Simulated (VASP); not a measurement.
```yaml
crystal:
  lattice:
    - [1.65324, -2.86350, 0.00000]
    - [1.65324, 2.86350, 0.00000]
    - [0.00000, 0.00000, 13.55635]
  atoms:
    - { symbol: Mo, position: [0.33333, 0.66667, 0.25000] }
    - { symbol: Mo, position: [0.66667, 0.33333, 0.75000] }
    - { symbol: Se, position: [0.33333, 0.66667, 0.87208] }
    - { symbol: Se, position: [0.66667, 0.33333, 0.37208] }
    - { symbol: Se, position: [0.66667, 0.33333, 0.12792] }
    - { symbol: Se, position: [0.33333, 0.66667, 0.62792] }
```

These are SCAN meta-GGA, VASP's PBE PAW potentials (set 64) (plane waves; VASP) values and carry that method's errors. Run with 520 eV cut-off, 9×9×2 Γ-centred mesh, tetrahedra with Blöchl corrections, potentials Mo_sv Se.

The path is coarsely sampled, so an indirect gap can come out somewhat too large.

Problem. Give the energies of bands 17 to 30 at the high-symmetry points, in eV from the valence-band maximum.

Solution. 
```
band      Γ      M      K      A      L      H
----  -----  -----  -----  -----  -----  -----
17    -2.59  -4.53  -4.50  -2.58  -4.29  -4.41
18    -2.58  -4.10  -4.33  -2.58  -4.29  -4.41
19    -2.58  -3.24  -3.86  -2.24  -3.22  -3.98
20    -1.55  -3.19  -3.86  -2.24  -3.22  -3.98
21    -1.55  -2.33  -3.43  -1.54  -2.27  -3.26
22    -1.53  -2.19  -3.43  -1.54  -2.27  -3.26
23    -1.53  -1.12  -2.44  -1.54  -1.06  -2.52
24    -1.12  -1.07  -2.44  -1.54  -1.06  -2.52
25    -0.88  -1.02  -0.34  -0.21  -1.04  -0.29
26     0.00  -0.99  -0.23  -0.21  -1.04  -0.29
27     2.75   1.77   1.29   2.76   1.78   1.29
28     2.76   1.80   1.29   2.76   1.78   1.29
29     2.79   2.10   2.19   2.77   2.22   2.52
30     2.79   2.32   2.92   2.77   2.22   2.52
```

The gap is indirect, 1.21 eV, from the valence maximum at Γ to the conduction minimum at K-Γ at 0.40.

The compound is MoSe2 in the 2H layered structure. It was relaxed first, which changed the volume by +6 %.
